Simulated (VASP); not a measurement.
Computed with PBE GGA, VASP's PBE PAW potentials (set 64) (plane waves; VASP).

A VASP calculation is set up with these files.

File KPOINTS:
```
Automatic
0
Gamma
1 1 1
0 0 0
```

INCAR:
```
SYSTEM = Ga35CN36
PREC = Normal; ENCUT = 400; LREAL = Auto
LASPH = .True.; ISYM = 0; NELECT = 291.0
EDIFF = 1E-6; NELM = 100; NELMIN = 4
ALGO = Fast; LMAXMIX = 4
ISMEAR = 0; SIGMA = 0.05
GGA = PE
ISPIN = 2; MAGMOM = 72*0.0139; NUPDOWN = 1
LWAVE = .True.; LCHARG = .False.; LORBIT = 11
LHYPERFINE = .True.
```

File POSCAR:
```
Ga35CN36
10.5562840
  0.4611772374  -0.7987823951   0.0000000000
  0.4611772374   0.7987823951   0.0000000000
  0.0000000000   0.0000000000   0.9999999982
Ga N C
35 36 1
Cartesian
  0.1538815970  -0.0884947107   0.2510422242
  0.1552788465   0.0896744499   0.0006007772
  0.1546035983  -0.0887806810   0.7513865551
  0.1604845392   0.0894013847   0.5000271315
  0.3124152273   0.1745249732   0.2556426022
  0.3072156484   0.3529659952   0.0007383012
  0.3102274556   0.1758119104   0.7406260262
  0.3101803237   0.3487314678   0.4999683296
  0.4608152932   0.4432839486   0.2511617106
  0.4612325026   0.6210664404   0.0013435439
  0.4615633910   0.4429595511   0.7512990520
  0.4616391552   0.6210346781   0.5019334764
  0.3078254569  -0.3552197834   0.2520816445
  0.3094209096  -0.1763551687   0.0008250141
  0.3075064832  -0.3551021310   0.7502650491
  0.3116367446  -0.1720438936   0.5002653713
  0.4609143781  -0.0822890821   0.2558376698
  0.4607921717   0.0889582861   0.9959923313
  0.4617327216  -0.0855246374   0.7409318595
  0.6093302807   0.1744024934   0.2557223623
  0.6147147707   0.3525949362   0.0008556398
  0.6124170757   0.1754097496   0.7408689616
  0.6123274500   0.3486137786   0.5000996157
  0.4608798826  -0.6204990853   0.2520398841
  0.4610143470  -0.4437365964   0.0000388635
  0.4613321986  -0.6216322107   0.7503146377
  0.4614363379  -0.4438803688   0.5013071861
  0.6138617917  -0.3552676839   0.2520694435
  0.6128136711  -0.1762015460   0.0008749367
  0.6153666371  -0.3550183776   0.7503018675
  0.6112855473  -0.1719397279   0.5001927669
  0.7680099275  -0.0886050055   0.2511787601
  0.7665462768   0.0894455409   0.0007981355
  0.7688021204  -0.0889124269   0.7513214266
  0.7622215479   0.0889434529   0.5001536966
  0.1543317361  -0.0886481465   0.4392652960
  0.1554759148   0.0900715991   0.1912352058
  0.1542331362  -0.0886345023   0.9403718831
  0.1537104778   0.0879024524   0.6881398455
  0.3407587005   0.1581966486   0.4499500399
  0.3069355908   0.3526497334   0.1913805958
  0.3081038191   0.1770136431   0.9314066551
  0.3081567011   0.3553446113   0.6880645073
  0.4613322627   0.4431643337   0.4393749081
  0.4609436271   0.6212605450   0.1896303573
  0.4611229012   0.4430534161   0.9403624381
  0.4617576925   0.6209450416   0.6905822634
  0.3074737457  -0.3549283545   0.4404685019
  0.3094965501  -0.1761578357   0.1914518552
  0.3065862506  -0.3546303489   0.9393934857
  0.3074439213  -0.1774427828   0.6882840049
  0.4615496120  -0.0506799627   0.4501430008
  0.4608463910   0.0889545912   0.1823645767
  0.4611117072  -0.0872856338   0.9315057624
  0.4614175985   0.0885842486   0.6476228385
  0.5821221770   0.1579901600   0.4501222119
  0.6146948458   0.3525768366   0.1915127341
  0.6136959475   0.1766534162   0.9315444854
  0.6148031688   0.3549225511   0.6881896192
  0.4610846808  -0.6217039461   0.4403724672
  0.4608240582  -0.4437308532   0.1880277894
  0.4608591591  -0.6220580877   0.9394067061
  0.4614709967  -0.4439110941   0.6901827056
  0.6151349708  -0.3545745578   0.4403997887
  0.6123098089  -0.1761065529   0.1915185347
  0.6153446021  -0.3545048991   0.9394262446
  0.6158661807  -0.1774055581   0.6881991234
  0.7687279347  -0.0889162335   0.4393484431
  0.7662295785   0.0899916442   0.1914883123
  0.7682202269  -0.0887799734   0.9403506596
  0.7690633616   0.0877483523   0.6881638303
  0.4615472278   0.0885346611   0.4970014044
```

POTCAR, in this order: Ga N C (PBE.64 set). Program: vasp_gam. Read from the step before: WAVECAR.

Output of the run:

**OSZICAR**
```
       N       E                     dE             d eps       ncg     rms          rms(c)
DAV:   1    -0.425328938482E+03   -0.42533E+03   -0.24173E-05   968   0.151E-02    0.667E-03
RMM:   2    -0.425328936355E+03    0.21276E-05   -0.84887E-06   658   0.486E-03    0.158E-03
RMM:   3    -0.425328936529E+03   -0.17422E-06   -0.42949E-06   709   0.320E-03    0.160E-03
RMM:   4    -0.425328936477E+03    0.51925E-07   -0.39098E-07   537   0.130E-03
   1 F= -.42532894E+03 E0= -.42532894E+03  d E =-.168845E-11  mag=     1.0000
```

File OUTCAR:
```
------------------------ aborting loop because EDIFF is reached ----------------------------------------
  FORCE on cell =-STRESS in cart. coord.  units (eV):
  Direction    XX          YY          ZZ          XY          YZ          ZX
  --------------------------------------------------------------------------------------
  Total        3.9292830      4.2273700     -7.1842693     -0.0585905      0.0091189     -0.0265559
  in kB        7.2638079      7.8148619    -13.2810878     -0.1083124      0.0168575     -0.0490921
  external PRESSURE =       0.5991940 kB  Pullay stress =       0.0000000 kB
  volume of cell :      866.68
      direct lattice vectors                 reciprocal lattice vectors
     4.868317893 -8.432173817  0.000000000     0.102704879 -0.059296690  0.000000000
     4.868317893  8.432173817  0.000000000     0.102704879  0.059296690  0.000000000
     0.000000000  0.000000000 10.556283981     0.000000000  0.000000000  0.094730305
 POSITION                                       TOTAL-FORCE (eV/Angst)
 -----------------------------------------------------------------------------------
      1.62442     -0.93418      2.65007        -0.001417      0.005585     -0.004082
      1.63917      0.94663      0.00634         0.002991      0.006037      0.004035
      1.63204     -0.93719      7.93185        -0.005792      0.003142     -0.009391
      1.69412      0.94375      5.27843         0.005859      0.000460      0.002429
      3.29794      1.84234      2.69864        -0.010400     -0.001263      0.011580
      3.24306      3.72601      0.00779         0.001406     -0.003063     -0.000363
      3.27485      1.85592      7.81826         0.014361     -0.003734      0.005674
      3.27435      3.68131      5.27781         0.000803      0.004156      0.007608
      4.86450      4.67943      2.65133         0.007476      0.001931     -0.005500
      4.86890      6.55615      0.01418        -0.001155     -0.005140     -0.011370
      4.87239      4.67601      7.93093         0.000656      0.004547     -0.003928
      4.87319      6.55582      5.29855        -0.004789     -0.003998     -0.015222
      3.24949     -3.74980      2.66105         0.012010     -0.011770      0.010461
      3.26633     -1.86166      0.00871        -0.011726     -0.003461      0.001046
      3.24613     -3.74856      7.92001         0.003337     -0.001729      0.000605
      3.28973     -1.81614      5.28094        -0.006602     -0.000394     -0.006436
      4.86554     -0.86867      2.70070         0.007230     -0.005040      0.001437
      4.86425      0.93907     10.51398        -0.010644      0.005488     -0.007440
      4.87418     -0.90282      7.82149        -0.011575     -0.007250     -0.005732
      6.43226      1.84104      2.69948         0.000239     -0.004640      0.009546
      6.48910      3.72209      0.00903         0.005466      0.004134     -0.000865
      6.46485      1.85168      7.82082        -0.000378      0.004413      0.000348
      6.46390      3.68007      5.27919        -0.003626      0.003508     -0.004684
      4.86518     -6.55016      2.66060         0.001287      0.003827      0.007052
      4.86660     -4.68421      0.00041        -0.011389     -0.005148      0.009542
      4.86995     -6.56213      7.92053        -0.000935      0.000343     -0.004844
      4.87105     -4.68573      5.29194        -0.012637     -0.002935     -0.014496
      6.48010     -3.75031      2.66092        -0.001305     -0.002636      0.002297
      6.46904     -1.86003      0.00924         0.008622     -0.002055      0.000779
      6.49598     -3.74767      7.92040        -0.008331     -0.000764     -0.002730
      6.45290     -1.81504      5.28018        -0.000499     -0.008090     -0.005175
      8.10733     -0.93534      2.65151         0.009333      0.001352     -0.005585
      8.09188      0.94421      0.00843        -0.004065      0.005058      0.003821
      8.11569     -0.93858      7.93116        -0.002891      0.006739     -0.000525
      8.04623      0.93891      5.27976        -0.003705      0.012107     -0.012940
      1.62917     -0.93580      4.63701        -0.000081     -0.001059     -0.002541
      1.64125      0.95082      2.01873         0.019123     -0.000472      0.011781
      1.62813     -0.93565      9.92683        -0.005740      0.001253      0.003047
      1.62261      0.92792      7.26420         0.005744      0.007090      0.001259
      3.59715      1.66997      4.74980         0.006095     -0.002122      0.015641
      3.24010      3.72267      2.02027         0.015282     -0.004443      0.004987
      3.25243      1.86861      9.83219         0.012915     -0.004867      0.003337
      3.25299      3.75112      7.26340        -0.004861     -0.008191      0.005054
      4.86995      4.67817      4.63817         0.002081     -0.003498     -0.010167
      4.86585      6.55820      2.00179         0.004229     -0.007561     -0.004817
      4.86774      4.67700      9.92673        -0.001151     -0.000255     -0.000534
      4.87445      6.55487      7.28998        -0.005646     -0.002394     -0.012588
      3.24578     -3.74672      4.64971        -0.021106      0.006482     -0.005748
      3.26713     -1.85957      2.02102         0.009541     -0.000566      0.002549
      3.23641     -3.74358      9.91650         0.010769     -0.006938      0.011021
      3.24547     -1.87314      7.26572        -0.006711      0.004611     -0.003783
      4.87225     -0.53499      4.75184        -0.015199      0.009364     -0.000013
      4.86483      0.93903      1.92509         0.002694      0.000401      0.008252
      4.86763     -0.92141      9.83324         0.003824     -0.010741      0.007975
      4.87086      0.93512      6.83649        -0.004327      0.006573      0.014727
      6.14505      1.66779      4.75162        -0.004864      0.017166     -0.004314
      6.48889      3.72190      2.02166         0.002704     -0.009899      0.002122
      6.47835      1.86480      9.83365         0.003565      0.003066      0.002509
      6.49004      3.74666      7.26473        -0.003371      0.010309     -0.003526
      4.86734     -6.56288      4.64870         0.007460      0.007576     -0.004127
      4.86459     -4.68415      1.98487         0.008355      0.002996     -0.002880
      4.86496     -6.56662      9.91664         0.006625     -0.002759      0.006799
      4.87142     -4.68605      7.28576        -0.000845     -0.003755      0.001703
      6.49354     -3.74299      4.64899         0.003737     -0.017126     -0.006358
      6.46372     -1.85903      2.02172         0.004939     -0.007218     -0.002892
      6.49575     -3.74225      9.91685         0.000720      0.002087      0.005718
      6.50126     -1.87274      7.26483         0.002050      0.000236      0.007321
      8.11491     -0.93863      4.63789        -0.005689      0.005524     -0.006571
      8.08854      0.94998      2.02141        -0.005924     -0.002638     -0.004547
      8.10955     -0.93719      9.92661        -0.001119      0.003405      0.003993
      8.11845      0.92630      7.26445        -0.004696      0.009106      0.010459
      4.87222      0.93460      5.24649        -0.008336     -0.000459     -0.011797
 -----------------------------------------------------------------------------------
    total drift:                               -0.056411     -0.028042     -0.161436
  FREE ENERGIE OF THE ION-ELECTRON SYSTEM (eV)
  ---------------------------------------------------
  free  energy   TOTEN  =      -425.3289364770 eV

  energy  without entropy=     -425.3289364770  energy(sigma->0) =     -425.32893648

 total charge

# of ion       s       p       d       tot
------------------------------------------
    1        1.005   1.344   0.356   2.705
    2        1.001   1.317   0.344   2.663
    3        1.002   1.347   0.358   2.707
    4        1.007   1.256   0.316   2.578
    5        1.001   1.292   0.331   2.624
    6        1.001   1.317   0.344   2.663
    7        1.006   1.286   0.330   2.622
    8        1.006   1.255   0.316   2.577
    9        1.005   1.344   0.356   2.704
   10        1.002   1.345   0.356   2.703
   11        1.002   1.346   0.357   2.705
   12        1.001   1.332   0.346   2.679
...
```
(Selected blocks of OUTCAR.)

OUTCAR:
```
 val. band max:        5.3392509010   @ k =   0.0000   0.0000   0.0000

 cond. band min:       5.5733562092   @ k =   0.0000   0.0000   0.0000


 Fermi energy:         5.5782385412

 spin component 1

 k-point     1 :       0.0000    0.0000    0.0000
  band No.  band energies     occupation
      1     -14.6790      1.00000
      2     -12.7090      1.00000
      3     -12.0446      1.00000
      4     -11.8459      1.00000
      5     -11.6855      1.00000
      6     -11.6816      1.00000
      7     -11.5820      1.00000
      8     -11.5618      1.00000
      9     -11.5596      1.00000
     10     -11.3033      1.00000
     11     -11.1709      1.00000
     12     -11.1341      1.00000
     13     -11.1268      1.00000
     14     -10.9571      1.00000
     15     -10.9561      1.00000
     16     -10.9365      1.00000
     17     -10.9273      1.00000
     18     -10.9265      1.00000
     19     -10.8958      1.00000
     20     -10.8824      1.00000
     21     -10.8808      1.00000
     22     -10.7509      1.00000
     23     -10.4482      1.00000
     24     -10.4430      1.00000
     25     -10.3976      1.00000
     26     -10.2488      1.00000
     27     -10.2420      1.00000
     28     -10.2046      1.00000
     29     -10.1891      1.00000
     30     -10.1863      1.00000
     31     -10.1697      1.00000
     32     -10.0968      1.00000
     33     -10.0963      1.00000
     34     -10.0475      1.00000
     35     -10.0310      1.00000
     36     -10.0283      1.00000
     37      -6.0077      1.00000
     38      -4.2305      1.00000
     39      -3.8673      1.00000
     40      -3.8642      1.00000
     41      -3.5385      1.00000
     42      -3.2810      1.00000
     43      -3.2799      1.00000
     44      -3.1911      1.00000
     45      -3.1363      1.00000
     46      -3.0809      1.00000
     47      -3.0782      1.00000
     48      -3.0758      1.00000
     49      -3.0114      1.00000
...
```

At this cut-off the stress carries a Pulay error, which pulls relaxed volumes low. The cell is charged, with a uniform compensating background.  The supercell is sampled at Γ alone, which is coarse: total energies, pressure and levels can be off, energies of defects by several tenths of an eV.

The cell is a supercell with a defect, built from GaN (wurtzite): C_Ga, charge -2. Carbon on a gallium site is a donor, so the extra electrons fill conduction-band-like states spread over the cell, not a localized level of the defect: this is a formal charge state, not a bound one.
